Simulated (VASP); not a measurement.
# Na3SBr (Pm-3m) in VASP: single point with PBEsol

Aim: the single point of Na3SBr with PBEsol.

Program: VASP 6.6.1. These are calculated values, not measurements. Logs are shortened: lines on timing, memory, paths and dates and some standing lists are left out, and cuts for length are marked.

## Step 1: The cell of the first run

It takes space group Pm-3m (No. 221, cubic). The conventional cell has a = 5.196 Å, b = 5.196 Å, c = 5.196 Å, α = 90.00°, β = 90.00°, γ = 90.00°. Br (site symmetry m-3m) has 12 Na at 3.67 Å and 8 S at 4.50 Å within 4.8 Å. S (site symmetry m-3m) has 6 Na at 2.60 Å within 3.4 Å. Na (site symmetry 4/mmm) has 2 S at 2.60 Å within 3.4 Å.

## Step 2: Single point, PBEsol (28.06 Å³/atom)

Input file INCAR:

```
ALGO     = Normal         # electronic algorithm
EDIFF    = 1E-6           # SCF threshold, eV
ENCUT    = 500            # plane-wave cutoff, eV
GGA      = PS             # functional
GGA_COMPAT= False        
ISIF     = 2              # what is computed and relaxed
ISMEAR   = 0              # smearing method
LASPH    = True           # aspherical terms in the spheres
LCHARG   = False          # write CHGCAR
LREAL    = False          # projectors in reciprocal space
LWAVE    = False          # write WAVECAR
NBANDS   = 25             # bands
NELM     = 120            # most SCF steps
PREC     = Accurate       # precision mode
SIGMA    = 0.02           # smearing width, eV
```

Input file KPOINTS:

```
k-points
0
Gamma
  6 6 6
```

Input file POSCAR:

```
Na3SBr
1.0
    5.1962000000      0.0000000000      0.0000000000
    0.0000000000      5.1962000000      0.0000000000
    0.0000000000      0.0000000000      5.1962000000
Br S Na
1 1 3
Direct
    0.0000000000      0.0000000000      0.0000000000
    0.5000000000      0.5000000000      0.5000000000
    0.5000000000      0.5000000000      0.0000000000
    0.5000000000      0.0000000000      0.5000000000
    0.0000000000      0.5000000000      0.5000000000
```

Potentials or basis: VASP PAW PBE potentials, release 64 (Br, S, Na_pv).

Started as:

```bash
$ cat potpaw_PBE.64/Br/POTCAR potpaw_PBE.64/S/POTCAR potpaw_PBE.64/Na_pv/POTCAR > POTCAR
$ mpirun -np 1 vasp_std > vasp.out
```

OUTCAR:

```text
EDIFF = 1E-6
   ENCUT = 500
   GGA = PS
   ISIF = 2
   ISMEAR = 0
   LASPH = True
   LREAL = False
   NELM = 120
   PREC = Accurate

 ion  position               nearest neighbor table
   1  0.000  0.000  0.000-
   2  0.500  0.500  0.500-   3 2.60   4 2.60   5 2.60   3 2.60   4 2.60   5 2.60
   3  0.500  0.500  0.000-   2 2.60   2 2.60
   4  0.500  0.000  0.500-   2 2.60   2 2.60
   5  0.000  0.500  0.500-   2 2.60   2 2.60

  LATTYP: Found a simple cubic cell.
 ALAT       =     5.1962000000

  Lattice vectors:

 A1 = (   5.1962000000,   0.0000000000,   0.0000000000)
 A2 = (   0.0000000000,   5.1962000000,   0.0000000000)
 A3 = (   0.0000000000,   0.0000000000,   5.1962000000)

Analysis of symmetry for initial positions (statically):
=====================================================================
 Subroutine PRICEL returns:
 Original cell was already a primitive cell.

 Routine SETGRP: Setting up the symmetry group for a
 simple cubic supercell.

 Subroutine GETGRP returns: Found 48 space group operations
 (whereof 48 operations were pure point group operations)
 out of a pool of 48 trial point group operations.

The static configuration has the point symmetry O_h .

Analysis of symmetry for dynamics (positions and initial velocities):
=====================================================================
 Subroutine PRICEL returns:
 Original cell was already a primitive cell.

 Routine SETGRP: Setting up the symmetry group for a
 simple cubic supercell.

 Subroutine GETGRP returns: Found 48 space group operations
 (whereof 48 operations were pure point group operations)
 out of a pool of 48 trial point group operations.

The dynamic configuration has the point symmetry O_h .

 Subroutine INISYM returns: Found 48 space group operations
 (whereof 48 operations are pure point group operations),
 and found     1 'primitive' translations

----------------------------------------------------------------------------------------

                                     Primitive cell

  volume of cell :     140.3000

  direct lattice vectors                    reciprocal lattice vectors
     5.196200000  0.000000000  0.000000000     0.192448328  0.000000000  0.000000000
     0.000000000  5.196200000  0.000000000     0.000000000  0.192448328  0.000000000
     0.000000000  0.000000000  5.196200000     0.000000000  0.000000000  0.192448328

  length of vectors
     5.196200000  5.196200000  5.196200000     0.192448328  0.192448328  0.192448328

  position of ions in fractional coordinates (direct lattice)
     0.000000000  0.000000000  0.000000000
     0.500000000  0.500000000  0.500000000
     0.500000000  0.500000000  0.000000000
     0.500000000  0.000000000  0.500000000
     0.000000000  0.500000000  0.500000000

  ion indices of the primitive-cell ions
   primitive index   ion index
                 1           1
                 2           2
                 3           3
                 4           4
                 5           5

----------------------------------------------------------------------------------------

 KPOINTS: k-points

Automatic generation of k-mesh.
 Grid dimensions read from file:
 generate k-points for:    6    6    6

 Generating k-lattice:

  Cartesian coordinates                     Fractional coordinates (reciprocal lattice)
     0.032074721  0.000000000  0.000000000     0.166666667  0.000000000  0.000000000
     0.000000000  0.032074721  0.000000000     0.000000000  0.166666667  0.000000000
     0.000000000  0.000000000  0.032074721     0.000000000  0.000000000  0.166666667

  Length of vectors
     0.032074721  0.032074721  0.032074721

  Shift w.r.t. Gamma in fractional coordinates (k-lattice)
     0.000000000  0.000000000  0.000000000

 Subroutine IBZKPT returns following result:
 ===========================================

 Found     20 irreducible k-points:

 Following reciprocal coordinates:
            Coordinates               Weight
  0.000000  0.000000  0.000000      1.000000
  0.166667  0.000000  0.000000      6.000000
  0.333333  0.000000  0.000000      6.000000
  0.500000  0.000000  0.000000      3.000000
  0.166667  0.166667  0.000000     12.000000
  0.333333  0.166667  0.000000     24.000000
[... 12 lines left out ...]
  0.500000  0.500000  0.333333      6.000000
  0.500000  0.500000  0.500000      1.000000
   k-points           NKPTS =     20   k-points in BZ     NKDIM =     20   number of bands    NBANDS=     25
   number of dos      NEDOS =    301   number of ions     NIONS =      5
   total plane-waves  NPLWV =  64000
   dimension x,y,z NGX =    40 NGY =   40 NGZ =   40
   dimension x,y,z NGXF=    80 NGYF=   80 NGZF=   80
   ions per type =               1   1   3
   NGX,Y,Z   is equivalent  to a cutoff of  12.80, 12.80, 12.80 a.u.
   NGXF,Y,Z  is equivalent  to a cutoff of  25.60, 25.60, 25.60 a.u.
 SYSTEM =  unknown system
   PREC   = accura    normal or accurate (medium, high low for compatibility)
   ISTART =      0    job   : 0-new  1-cont  2-samecut
   ICHARG =      2    charge: 1-file 2-atom 10-const
   ISPIN  =      1    spin polarized calculation?
   LNONCOLLINEAR =      F non collinear calculations
   LSORBIT =      F    spin-orbit coupling
   LASPH  =      T    aspherical Exc in radial PAW
   ENCUT  =  500.0 eV  36.75 Ry    6.06 a.u.   9.47  9.47  9.47*2*pi/ulx,y,z
   NELM   =    120;   NELMIN=  2; NELMDL= -5     # of ELM steps
   EDIFF  = 0.1E-05   stopping-criterion for ELM
   LREAL  =      F    real-space projection
   EDIFFG = 0.1E-04   stopping-criterion for IOM
   NSW    =      0    number of steps for IOM
   IBRION =     -1    ionic relax: 0-MD 1-quasi-New 2-CG
   NFREE  =      0    steps in history (QN), initial steepest desc. (CG)
   ISIF   =      2    stress and relaxation
   ISYM   =      2    0-nonsym 1-usesym 2-fastsym
   POTIM  = 0.5000    time-step for ionic-motion
   TEBEG  =    0.0;   TEEND  =   0.0 temperature during run
   PSTRESS=    0.0 pullay stress
   NELECT =      34.0000    total number of electrons
   NUPDOWN=      -1.0000    fix difference up-down
   EMIN   =  10.00;   EMAX   =-10.00  energy-range for DOS
   EFERMI =   0.00;   METHOD = LEGACY
   ISMEAR =     0;   SIGMA  =   0.02  broadening in eV -4-tet -1-fermi 0-gaus
   EFERMI_NEDOS =   21; number of points for ismear=-14 and -15
   IALGO  =     38    algorithm
   IMIX   =      4    mixing-type and parameters
     AMIX     =   0.40;   BMIX     =  1.00
     AMIX_MAG =   1.60;   BMIX_MAG =  1.00
  volume/ion in A,a.u.               =      28.06       189.36
  Fermi-wavevector in a.u.,A,eV,Ry     =   1.020662  1.928772 14.173882  1.041751
  Thomas-Fermi vector in A             =   2.154244
   LORBIT       =      0    0 simple, 1 ext, 2 COOP (PROOUT), +10 PAW based schemes
   GGA     = PS    functional components
   LHFCALC =     F    Hartree Fock is set to
   AEXX    =    0.0000 exact exchange contribution
   IVDW    =     0    specifies the selected vdW correction
   LEPSILON=     F    determine dielectric tensor
   LRPA    =     F    only Hartree local field effects (RPA)
 non-spin polarized calculation
 Gauss-broadening in eV      SIGMA  =   0.02
  energy-cutoff  :      500.00
  volume of cell :      140.30
 maximum number of plane-waves:      3596
 NGX is ok and might be reduce to    40
   NGX = 19   NGY = 19   NGZ = 19

 number of electron      34.0000065 magnetization

 Free energy of the ion-electron system (eV)
  ---------------------------------------------------
  ext. energy  EPLUGINS =         0.00000000
  ---------------------------------------------------
  free energy    TOTEN  =       -16.15834105 eV

  energy without entropy =      -16.15834105  energy(sigma->0) =      -16.15834105

 E-fermi :  -0.5331     XC(G=0):  -7.4446

 val. band max:       -0.6647928048   @ k =   0.0000   0.0000   0.0000
 cond. band min:       1.8182703374   @ k =   0.0000   0.0000   0.0000
 fundamental gap:      2.4830631422
 Fermi energy:        -0.5331097366

 k-point     1 :       0.0000    0.0000    0.0000
  band No.  band energies     occupation
      1     -22.7189      2.00000
      2     -22.7189      2.00000
      3     -22.7189      2.00000
      4     -22.7110      2.00000
      5     -22.7110      2.00000
      6     -22.7110      2.00000
[... 17 lines left out ...]
     24       8.5693      0.00000
     25       8.5693      0.00000

 k-point     2 :       0.1667    0.0000    0.0000
  band No.  band energies     occupation
      1     -22.7184      2.00000
      2     -22.7182      2.00000
      3     -22.7182      2.00000
      4     -22.7114      2.00000
      5     -22.7114      2.00000
      6     -22.7111      2.00000
[... 17 lines left out ...]
     24       8.1940      0.00000
     25       8.2169      0.00000

 k-point     3 :       0.3333    0.0000    0.0000
  band No.  band energies     occupation
      1     -22.7172      2.00000
      2     -22.7165      2.00000
      3     -22.7165      2.00000
      4     -22.7123      2.00000
      5     -22.7123      2.00000
      6     -22.7113      2.00000
[... 17 lines left out ...]
     24       7.6398      0.00000
     25       7.6415      0.00000

 k-point     4 :       0.5000    0.0000    0.0000
  band No.  band energies     occupation
      1     -22.7166      2.00000
      2     -22.7150      2.00000
      3     -22.7150      2.00000
      4     -22.7135      2.00000
      5     -22.7135      2.00000
      6     -22.7114      2.00000
[... 17 lines left out ...]
     24       7.3610      0.00000
     25       7.3610      0.00000
[... 365 lines left out ...]
 k-point    18 :       0.5000    0.3333    0.3333
  band No.  band energies     occupation
      1     -22.7249      2.00000
      2     -22.7242      2.00000
      3     -22.7232      2.00000
      4     -22.7045      2.00000
      5     -22.7033      2.00000
      6     -22.7026      2.00000
[... 17 lines left out ...]
     24       8.9518      0.00000
     25       9.2116      0.00000

 k-point    19 :       0.5000    0.5000    0.3333
  band No.  band energies     occupation
      1     -22.7263      2.00000
      2     -22.7245      2.00000
      3     -22.7245      2.00000
      4     -22.7030      2.00000
      5     -22.7030      2.00000
      6     -22.7013      2.00000
[... 17 lines left out ...]
     24       8.4430      0.00000
     25       8.9025      0.00000

 k-point    20 :       0.5000    0.5000    0.5000
  band No.  band energies     occupation
      1     -22.7263      2.00000
      2     -22.7263      2.00000
      3     -22.7263      2.00000
      4     -22.7013      2.00000
      5     -22.7013      2.00000
      6     -22.7013      2.00000
[... 17 lines left out ...]
     24       7.7582      0.00000
     25       8.2552      0.00000

------------------------ aborting loop because EDIFF is reached ----------------------------------------

  FORCE on cell =-STRESS in cart. coord.  units (eV):
  Direction    XX          YY          ZZ          XY          YZ          ZX
  --------------------------------------------------------------------------------------
  -------------------------------------------------------------------------------------
  Total        0.0551808      0.0551808      0.0551808      0.0000000     -0.0000000      0.0000000
  in kB        0.6301461      0.6301461      0.6301461      0.0000000     -0.0000000      0.0000000
  external PRESSURE =       0.6301461 kB  Pullay stress =       0.0000000 kB

 VOLUME and BASIS-vectors are now :
 -----------------------------------------------------------------------------
  energy-cutoff  :      500.00
  volume of cell :      140.30
      direct lattice vectors                 reciprocal lattice vectors
     5.196200000  0.000000000  0.000000000     0.192448328  0.000000000  0.000000000
     0.000000000  5.196200000  0.000000000     0.000000000  0.192448328  0.000000000
     0.000000000  0.000000000  5.196200000     0.000000000  0.000000000  0.192448328

 POSITION                                       TOTAL-FORCE (eV/Angst)
 -----------------------------------------------------------------------------------
      0.00000      0.00000      0.00000         0.000000      0.000000      0.000000
      2.59810      2.59810      2.59810         0.000000      0.000000      0.000000
      2.59810      2.59810      0.00000         0.000000      0.000000      0.000000
      2.59810      0.00000      2.59810         0.000000      0.000000      0.000000
      0.00000      2.59810      2.59810         0.000000      0.000000      0.000000
 -----------------------------------------------------------------------------------
    total drift:                               -0.000000      0.000000     -0.000000

  FREE ENERGIE OF THE ION-ELECTRON SYSTEM (eV)
  ---------------------------------------------------
  free  energy   TOTEN  =       -16.1583410525 eV

  energy  without entropy=      -16.1583410525  energy(sigma->0) =      -16.15834105
```

Run time: 56 s. Hardware: 1 thread of Intel Xeon 8481C, shared host; peak memory 0.26 GiB.

What came out:

```yaml
Free_energy: -16.1583 eV
Pressure: 0.1 GPa
Band_gap_on_the_k_mesh: 2.48 eV
```

Caveat: the PAW data sets were made with another functional, which shifts forces and pressure a little. A k mesh can miss the band edges.
